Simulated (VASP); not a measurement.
Data:

```
CELL_PARAMETERS angstrom
      3.53971     0.00000     0.00000
     -1.76985     3.06548     0.00000
      0.00000     0.00000     3.45458
ATOMIC_POSITIONS crystal
  Ta 0.00000 0.00000 0.00000
  As 0.66667 0.33333 0.50000
```

All values below come from r2SCAN meta-GGA, VASP's PBE PAW potentials (set 64) (plane waves; VASP 6.6.1). Numerical set-up: 400 eV cut-off, 8×8×7 Γ-centred mesh, Gaussian smearing of 0.050 eV, potentials Ta_pv As.

Energy and stress use the plane-wave basis of the starting cell.

### Question
The ions, cell shape and volume are relaxed. Which structure does the run end with?

### Answer

```
CELL_PARAMETERS angstrom
      3.41718     0.00000     0.00000
     -1.70859     2.95936     0.00000
      0.00000     0.00000     3.44418
ATOMIC_POSITIONS crystal
  Ta 0.00000 0.00000 0.00000
  As 0.66667 0.33333 0.50000
```
Space group P-6m2 (187), at a tolerance of 0.03 Å.

### Question
How do energy and volume change from the first to the last step?

### Answer
The energy (σ→0) changes by -51.4 meV/atom and the volume by -7.1 %, in 6 ionic steps.

The structure was generated: TaAs was put into the WC type (P-6m2), which need not be its known phase. This run relaxes it. Symmetry was kept, so distortions that lower it aren't found.
